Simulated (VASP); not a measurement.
# Tl12H (a cell with a defect) in VASP: a series of runs

Tl12H (a cell with a defect) is run at these levels: PBE; tasks: single point.

Program: VASP 6.6.1. These are calculated values, not measurements. Logs are shortened: lines on timing, memory, paths and dates and some standing lists are left out, and cuts for length are marked.

## Step 1: The cell of the first run

The cell holds a defect, 13 atoms: a = 6.920 Å, b = 10.380 Å, c = 5.533 Å, α = 90.00°, β = 90.00°, γ = 120.00°.

## Step 2: Single point, PBE

INCAR

```
PREC = Accurate
ENCUT = 520
EDIFF = 1E-6
ISMEAR = -1
SIGMA = 0.05
LREAL = F
LASPH = T
NELM = 60
ALGO = Normal
ISIF = 2
LWAVE = F
LCHARG = F
GGA = PE
NBANDS = 90
```

KPOINTS

```
Automatic mesh
0
Gamma
  2 1 2
```

POSCAR

```
Tl12H
1.0
    6.9200000000      0.0000000000      0.0000000000
   -5.1900000000      8.9893440000      0.0000000000
    0.0000000000      0.0000000000      5.5325400000
Tl H
12 1
Direct
   -0.0170287274     -0.0060961067     -0.0140622571
    0.1615217781      0.2273469566      0.4879856269
   -0.0111081688      0.3086765842     -0.0220332795
    0.1790782079      0.5594067821      0.4521069888
    0.0146000919      0.6495245927      0.0448437788
    0.1882691417      0.9193106861      0.4970953667
    0.4640341221     -0.0088215558     -0.0164481414
    0.6477643606      0.2300056600      0.5377457732
    0.5185788614      0.3506485012     -0.0105918800
    0.6841765066      0.5512526832      0.5130012616
    0.4942005922      0.6547530053      0.0188159507
    0.6751440173      0.8965504046      0.5133627592
    0.3263731219      0.7777653186      0.7162894439
```

Potentials or basis: VASP PAW PBE potentials, release 64 (Tl_d, H).

On the command line:

```
$ cat potpaw_PBE.64/Tl_d/POTCAR potpaw_PBE.64/H/POTCAR > POTCAR
$ mpirun -np 1 vasp_std > vasp.out
```

OUTCAR:

```text
PREC = Accurate
   ENCUT = 520
   EDIFF = 1E-6
   ISMEAR = -1
   LREAL = F
   LASPH = T
   NELM = 60
   ISIF = 2
   GGA = PE

 ion  position               nearest neighbor table
   1  0.983  0.994  0.986-  12 3.20   3 3.25   6 3.32   7 3.34   6 3.42  12 3.45  11 3.46   2 3.46
                             2 3.48   7 3.58   5 3.70   9 3.70
   2  0.162  0.227  0.488-   3 3.24   6 3.29   3 3.33   8 3.36   4 3.39  12 3.40   1 3.46   1 3.48
                             9 3.49  10 3.50   9 3.50   8 3.58
   3  0.989  0.309  0.978-   8 3.20   2 3.24   1 3.25   2 3.33   4 3.46   9 3.47   5 3.47   7 3.48
                             9 3.49  11 3.55   4 3.68   8 3.73
   4  0.179  0.559  0.452-  13 2.45   5 2.88  11 3.05   2 3.39  10 3.40   3 3.46  12 3.48  10 3.55
                             8 3.59  11 3.66   3 3.68   6 3.71   5 3.74
   5  0.015  0.650  0.045-   4 2.88  10 3.26   9 3.29  11 3.30   7 3.37   3 3.47   6 3.49  10 3.55
                            11 3.63   1 3.70   4 3.74   6 3.89
   6  0.188  0.919  0.497-  13 2.44   7 3.17   8 3.21   7 3.29   2 3.29   1 3.32   1 3.42  12 3.44
                             5 3.49  12 3.49  10 3.67   4 3.71   5 3.89
   7  0.464  0.991  0.984-  13 2.43   6 3.17   8 3.27   6 3.29   1 3.34  12 3.36   5 3.37   3 3.48
                             9 3.56   1 3.58  11 3.61  12 3.62   8 3.74
   8  0.648  0.230  0.538-   9 3.12   3 3.20   6 3.21  10 3.22   7 3.27   2 3.36   9 3.56  12 3.56
                             2 3.58   4 3.59   3 3.73   7 3.74
   9  0.519  0.351  0.989-   8 3.12  10 3.20  11 3.25   5 3.29  10 3.41   3 3.47   2 3.49   3 3.49
                             2 3.50   7 3.56   8 3.56   1 3.70
  10  0.684  0.551  0.513-   9 3.20   8 3.22   5 3.26   4 3.40   9 3.41  11 3.43  11 3.48   2 3.50
                             5 3.55   4 3.55  12 3.62   6 3.67
  11  0.494  0.655  0.019-   4 3.05   9 3.25   5 3.30  10 3.43   1 3.46  10 3.48  12 3.49  12 3.54
                             3 3.55   7 3.61   5 3.63   4 3.66
  12  0.675  0.897  0.513-  13 2.37   1 3.20   7 3.36   2 3.40   6 3.44   1 3.45   4 3.48  11 3.49
                             6 3.49  11 3.54   8 3.56  10 3.62   7 3.62
  13  0.326  0.778  0.716-  12 2.37   7 2.43   6 2.44   4 2.45

  LATTYP: Found a simple monoclinic cell.
 ALAT       =     6.9200000000
 B/A-ratio  =     0.7995000000
 C/A-ratio  =     1.3228756993
 COS(beta)  =    -0.1889822302

  Lattice vectors:

 A1 = (   6.9200000000,   0.0000000000,   0.0000000000)
 A2 = (   0.0000000000,   0.0000000000,   5.5325400000)
 A3 = (  -1.7300000000,  -8.9893440000,   0.0000000000)

Analysis of symmetry for initial positions (statically):
=====================================================================
 Subroutine PRICEL returns:
 Original cell was already a primitive cell.

 Routine SETGRP: Setting up the symmetry group for a
 simple monoclinic supercell.

 Subroutine GETGRP returns: Found  1 space group operations
 (whereof  1 operations were pure point group operations)
 out of a pool of  4 trial point group operations.

The static configuration has the point symmetry C_1 .

Analysis of symmetry for dynamics (positions and initial velocities):
=====================================================================
 Subroutine PRICEL returns:
 Original cell was already a primitive cell.

 Routine SETGRP: Setting up the symmetry group for a
 simple monoclinic supercell.

 Subroutine GETGRP returns: Found  1 space group operations
 (whereof  1 operations were pure point group operations)
 out of a pool of  4 trial point group operations.

The dynamic configuration has the point symmetry C_1 .

 Subroutine INISYM returns: Found  1 space group operations
 (whereof  1 operations are pure point group operations),
 and found     1 'primitive' translations

----------------------------------------------------------------------------------------

                                     Primitive cell

  volume of cell :     344.1586

  direct lattice vectors                    reciprocal lattice vectors
     6.920000000  0.000000000  0.000000000     0.144508671  0.083432117  0.000000000
    -5.190000000  8.989344000  0.000000000     0.000000000  0.111242823  0.000000000
     0.000000000  0.000000000  5.532540000     0.000000000  0.000000000  0.180748806

  length of vectors
     6.920000000 10.380000267  5.532540000     0.166864238  0.111242823  0.180748806

  position of ions in fractional coordinates (direct lattice)
     0.982971273  0.993903893  0.985937743
     0.161521778  0.227346957  0.487985627
     0.988891831  0.308676584  0.977966720
     0.179078208  0.559406782  0.452106989
     0.014600092  0.649524593  0.044843779
     0.188269142  0.919310686  0.497095367
     0.464034122  0.991178444  0.983551859
     0.647764361  0.230005660  0.537745773
     0.518578861  0.350648501  0.989408120
     0.684176507  0.551252683  0.513001262
     0.494200592  0.654753005  0.018815951
[... 82 lines left out ...]
   EMIN   =  10.00;   EMAX   =-10.00  energy-range for DOS
   EFERMI =   0.00;   METHOD = LEGACY
   ISMEAR =    -1;   SIGMA  =   0.05  broadening in eV -4-tet -1-fermi 0-gaus
   EFERMI_NEDOS =   21; number of points for ismear=-14 and -15
   IALGO  =     38    algorithm
   IMIX   =      4    mixing-type and parameters
     AMIX     =   0.40;   BMIX     =  1.00
     AMIX_MAG =   1.60;   BMIX_MAG =  1.00
  volume/ion in A,a.u.               =      26.47       178.65
  Fermi-wavevector in a.u.,A,eV,Ry     =   1.260246  2.381519 21.609028  1.588219
  Thomas-Fermi vector in A             =   2.393765
   LORBIT       =      0    0 simple, 1 ext, 2 COOP (PROOUT), +10 PAW based schemes
   GGA     = PE    functional components
[... 5 lines left out ...]
 non-spin polarized calculation
  energy-cutoff  :      520.00
  volume of cell :      344.16
 maximum number of plane-waves:      9276
 NGX is ok and might be reduce to    54
   NGX = 25   NGY = 39   NGZ = 21

 number of electron     157.0000006 magnetization

 Free energy of the ion-electron system (eV)
  ---------------------------------------------------
  ext. energy  EPLUGINS =         0.00000000
  ---------------------------------------------------
  free energy    TOTEN  =       -28.32295319 eV

  energy without entropy =      -28.30996631  energy(sigma->0) =      -28.31645975

 E-fermi :   6.8172     XC(G=0): -10.2094

 val. band max:        6.6716226089   @ k =   0.0000   0.0000   0.5000
 cond. band min:       6.9861085170   @ k =   0.0000   0.0000   0.5000
 fundamental gap:      0.3144859081
 Fermi energy:         6.8172454343

 k-point     1 :       0.0000    0.0000    0.0000
  band No.  band energies     occupation
      1      -5.4968      2.00000
      2      -5.4392      2.00000
      3      -5.4182      2.00000
      4      -5.3556      2.00000
      5      -5.3258      2.00000
      6      -5.3136      2.00000
[... 82 lines left out ...]
     89       9.5544      0.00000
     90       9.9274      0.00000

 k-point     2 :       0.5000   -0.0000    0.0000
  band No.  band energies     occupation
      1      -5.4863      2.00000
      2      -5.3822      2.00000
      3      -5.3359      2.00000
      4      -5.3162      2.00000
      5      -5.3123      2.00000
      6      -5.2877      2.00000
[... 82 lines left out ...]
     89       9.5843      0.00000
     90       9.9207      0.00000

 k-point     3 :       0.0000    0.0000    0.5000
  band No.  band energies     occupation
      1      -5.5177      2.00000
      2      -5.4166      2.00000
      3      -5.3472      2.00000
      4      -5.3233      2.00000
      5      -5.3211      2.00000
      6      -5.3088      2.00000
[... 82 lines left out ...]
     89      10.9427      0.00000
     90      11.6309      0.00000

 k-point     4 :       0.5000   -0.0000    0.5000
  band No.  band energies     occupation
      1      -5.4930      2.00000
      2      -5.3740      2.00000
      3      -5.3378      2.00000
      4      -5.3063      2.00000
      5      -5.2763      2.00000
      6      -5.2480      2.00000
[... 82 lines left out ...]
     89      10.4336      0.00000
     90      10.8510      0.00000

------------------------ aborting loop because EDIFF is reached ----------------------------------------

  FORCE on cell =-STRESS in cart. coord.  units (eV):
  Direction    XX          YY          ZZ          XY          YZ          ZX
  --------------------------------------------------------------------------------------
  -------------------------------------------------------------------------------------
  Total        2.4377140     13.2190112     13.4646393     -9.2523471     -1.5954281     -0.0859294
  in kB       11.3484012     61.5390653     62.6825492    -43.0728733     -7.4272693     -0.4000311
  external PRESSURE =      45.1900052 kB  Pullay stress =       0.0000000 kB

 VOLUME and BASIS-vectors are now :
 -----------------------------------------------------------------------------
  energy-cutoff  :      520.00
  volume of cell :      344.16
      direct lattice vectors                 reciprocal lattice vectors
     6.920000000  0.000000000  0.000000000     0.144508671  0.083432117  0.000000000
    -5.190000000  8.989344000  0.000000000     0.000000000  0.111242823  0.000000000
     0.000000000  0.000000000  5.532540000     0.000000000  0.000000000  0.180748806

 POSITION                                       TOTAL-FORCE (eV/Angst)
 -----------------------------------------------------------------------------------
      1.64380      8.93454      5.45474         0.202301     -0.197989      0.178774
     -0.06220      2.04370      2.69980        -0.167312      0.149352     -0.220921
      5.24110      2.77480      5.41064        -0.156842      0.104930      0.180653
     -1.66410      5.02870      2.50130         0.469419     -0.283760      1.539778
     -3.27000      5.83880      0.24810        -0.644154      0.623749     -1.130997
     -3.46840      8.26400      2.75020        -0.044131     -0.329218     -0.148189
     -1.93310      8.91004      5.44154         0.049259      0.006957      0.511354
      3.28880      2.06760      2.97510         0.563334     -0.184191     -0.648931
      1.76870      3.15210      5.47394        -0.172583     -0.309589      0.430011
      1.87350      4.95540      2.83820        -0.288863      0.485208      0.361185
      0.02170      5.88580      0.10410         0.238259      0.186645     -0.726432
      0.01890      8.05940      2.84020        -0.043950     -0.198619     -0.331608
     -1.77810      6.99160      3.96290        -0.004737     -0.053476      0.005324
 -----------------------------------------------------------------------------------
    total drift:                                0.000215      0.000141      0.000178

  FREE ENERGIE OF THE ION-ELECTRON SYSTEM (eV)
  ---------------------------------------------------
  free  energy   TOTEN  =       -28.3229531877 eV

  energy  without entropy=      -28.3099663104  energy(sigma->0) =      -28.31645975
```

Run time: 3.2 min. Hardware: 1 thread of Oxide Virtual Turin-like, shared host; peak memory 0.42 GiB.

Results:

```yaml
Free_energy: -28.3230 eV
Pressure: 4.5 GPa
Largest_force: 1.635 eV/Å
Band_gap_on_the_k_mesh: zero (an odd number of electrons rules out a gap without spin polarisation)
```

Forces in eV/Å, atoms in the order of the input:
```
Tl   0.202 -0.198  0.179
Tl  -0.167  0.149 -0.221
Tl  -0.157  0.105  0.181
Tl   0.469 -0.284  1.540
Tl  -0.644  0.624 -1.131
Tl  -0.044 -0.329 -0.148
Tl   0.049  0.007  0.511
Tl   0.563 -0.184 -0.649
Tl  -0.173 -0.310  0.430
Tl  -0.289  0.485  0.361
Tl   0.238  0.187 -0.726
Tl  -0.044 -0.199 -0.332
H   -0.005 -0.053  0.005
```

Caveat: the k points lie up to 0.63 Å⁻¹ apart, too coarse for converged energies and pressures of a metal; spin-orbit coupling is left out, which moves the levels of the heavy elements.

## Step 3: Single point, PBE

INCAR

```
PREC = Accurate ; ENCUT = 520
EDIFF = 1E-7 ; ISMEAR = -1
SIGMA = 0.05 ; LREAL = F
LASPH = T ; NELM = 100
ALGO = Normal ; ISIF = 2
LWAVE = F ; LCHARG = F
GGA = PE ; NBANDS = 90
```

KPOINTS is that of step 2.

POSCAR

```
Tl12H
1.0
    6.9200000000      0.0000000000      0.0000000000
   -5.1900000000      8.9893440000      0.0000000000
    0.0000000000      0.0000000000      5.5325400000
Tl H
12 1
Direct
   -0.0180544180     -0.0055176440     -0.0122728439
    0.1537315198      0.2261121612      0.4812798461
   -0.0127942369      0.2990874529     -0.0268050480
    0.1804133139      0.5585279638      0.4450758603
    0.0218898207      0.6441960615      0.0524894533
    0.1895989539      0.9239161389      0.4905884097
    0.4537616623     -0.0120364734     -0.0241480405
    0.6370189057      0.2307843598      0.5462409671
    0.5298868969      0.3620842633     -0.0138453586
    0.6862846852      0.5472813144      0.5149533487
    0.5014938203      0.6587354984      0.0260820527
    0.6761160659      0.8994649665      0.5223279000
    0.3073970557      0.7630033960      0.6968950970
```

Potentials or basis: VASP PAW PBE potentials, release 64 (Tl_d, H).

On the command line:

```
$ cat potpaw_PBE.64/Tl_d/POTCAR potpaw_PBE.64/H/POTCAR > POTCAR
$ mpirun -np 1 vasp_std > vasp.out
```

Wall time 4.1 min (1 thread of Oxide Virtual Turin-like, shared host); peak memory 0.42 GiB.

Results (log left out):

* Free energy: -27.8612 eV
* Pressure: 5.2 GPa
* Largest force: 2.199 eV/Å
* Band gap on the k mesh: zero (an odd number of electrons rules out a gap without spin polarisation)

Forces on the atoms (eV/Å):
```
Tl   0.279 -0.313  0.216
Tl  -0.170  0.192 -0.182
Tl  -0.310  0.268  0.202
Tl   0.724 -0.491  2.018
Tl  -0.941  0.843 -1.559
Tl  -0.070 -0.499 -0.211
Tl   0.072 -0.048  0.600
Tl   0.753 -0.241 -0.802
Tl  -0.231 -0.375  0.591
Tl  -0.386  0.707  0.249
Tl   0.330  0.286 -0.746
Tl  -0.066 -0.293 -0.404
H    0.017 -0.036  0.029
```

Stress tensor (GPa, compression positive):
```
 1.83 -4.47  0.20
-4.47  6.56 -0.87
 0.20 -0.87  7.24
```

Levels at points of the mesh, in eV from the Fermi level:
```
           k point  band 74  band 75  band 76  band 77  band 78  band 79  band 80  band 81  band 82  band 83
(0.00, 0.00, 0.00)    -1.93    -1.17    -1.08    -0.79    -0.68    -0.51    -0.34     0.27     0.44     0.55
(0.50, 0.00, 0.00)    -1.74    -1.63    -1.52    -1.03    -0.90     0.21     0.34     0.57     0.79     1.14
(0.00, 0.00, 0.50)    -2.57    -1.94    -1.49    -1.33    -1.23    -0.10     0.11     0.28     0.49     1.51
(0.50, 0.00, 0.50)    -1.49    -1.31    -1.24    -0.34     0.36     0.50     0.76     1.04     1.18     1.35
```

Caveat: the k points lie up to 0.63 Å⁻¹ apart, too coarse for converged energies and pressures of a metal; spin-orbit coupling is left out, which moves the levels of the heavy elements.

## Step 4: Single point, PBE

INCAR

```
SYSTEM = Tl12H
PREC = Accurate ; ENCUT = 520
EDIFF = 1E-7 ; ISMEAR = -1
SIGMA = 0.05 ; LREAL = .FALSE.
LASPH = .TRUE. ; NELM = 60
ALGO = Normal ; ISIF = 2
LWAVE = .FALSE. ; LCHARG = .TRUE.
GGA = PE ; LELF = .TRUE.
LVHAR = .TRUE. ; NBANDS = 90
```

KPOINTS

```
regular mesh
0
G
  2 1 2
  0 0 0
```

POSCAR

```
Tl12H
1.0
    6.9200000000      0.0000000000      0.0000000000
   -5.1900000000      8.9893440000      0.0000000000
    0.0000000000      0.0000000000      5.5325400000
Tl H
12 1
Direct
   -0.0179298373     -0.0083765845     -0.0126343416
    0.1570502780      0.2292269603      0.4701095699
   -0.0178788355      0.2958725353     -0.0315587416
    0.1856982241      0.5601409847      0.4447143627
    0.0131158027      0.6489906271      0.0593579079
    0.1881888222      0.9187989691      0.4837018801
    0.4523464719     -0.0132490202     -0.0184725280
    0.6407077804      0.2278030521      0.5316545384
    0.5296175382      0.3544418814     -0.0046452443
    0.7051555198      0.5607083231      0.5068377273
    0.4986973482      0.6623286416      0.0433977884
    0.6643688581      0.8958829476      0.5290879054
    0.3460392759      0.7781101713      0.7787923811
```

On the command line:

```
$ cat potpaw_PBE.64/Tl_d/POTCAR potpaw_PBE.64/H/POTCAR > POTCAR
$ mpirun -np 1 vasp_std > vasp.out
```

Wall time 4.5 min (1 thread of Oxide Virtual Turin-like, shared host); peak memory 0.43 GiB.

The run converged. Its results:

```
Free energy            : -27.9075 eV
Pressure               : 5.2 GPa
Largest force          : 2.303 eV/Å
Band gap on the k mesh : zero (an odd number of electrons rules out a gap without spin polarisation)
```

Forces on the atoms (eV/Å):
```
Tl   0.239 -0.192  0.126
Tl  -0.045  0.140  0.015
Tl  -0.197  0.398  0.163
Tl   0.475 -0.686  2.146
Tl  -0.698  0.611 -1.730
Tl  -0.231 -0.283  0.002
Tl  -0.026  0.214  0.469
Tl   0.504  0.027 -0.511
Tl  -0.223 -0.177  0.119
Tl  -0.519  0.234  0.982
Tl   0.521  0.108 -1.248
Tl   0.154 -0.232 -0.409
H    0.047 -0.163 -0.124
```

Stress tensor (GPa, compression positive):
```
 1.99 -4.28 -0.45
-4.28  6.27 -1.16
-0.45 -1.16  7.22
```

Levels at points of the mesh, in eV from the Fermi level:
| k point | band 76 | band 77 | band 78 | band 79 | band 80 | band 81 |
| --- | --- | --- | --- | --- | --- | --- |
| (0.00, 0.00, 0.00) | -1.05 | -0.75 | -0.69 | -0.44 | -0.16 | 0.27 |
| (0.50, 0.00, 0.00) | -1.50 | -1.06 | -0.85 | 0.21 | 0.42 | 0.66 |
| (0.00, 0.00, 0.50) | -1.42 | -1.30 | -1.23 | -0.20 | 0.18 | 0.25 |
| (0.50, 0.00, 0.50) | -1.18 | -0.42 | 0.37 | 0.49 | 0.82 | 1.07 |

Caveat: the k points lie up to 0.63 Å⁻¹ apart, too coarse for converged energies and pressures of a metal; the atoms stand as in a frame of molecular dynamics; spin-orbit coupling is left out, which moves the levels of the heavy elements.

## Step 5: Summary

```tsv
cell	gap on the mesh (eV)	pressure (GPa)	largest force (eV/Å)
as given, atomic positions A	none	4.5	1.63
as given, atomic positions B	none	5.2	2.20
as given, atomic positions C	none	5.2	2.30
```

Alike in all rows: task single point; level PBE; potentials or basis VASP PAW PBE potentials, release 64 (Tl_d, H); no spin polarisation; k mesh 2 × 1 × 2; cutoff (eV) 520; smearing fermi-dirac 0.05 eV.

Caveats: all runs use coarse meshes; spin-orbit coupling is left out, which moves the levels of the heavy elements; the atoms stand as in a frame of molecular dynamics (at least some runs).

Absolute energies hang on the potentials; compare differences alone.
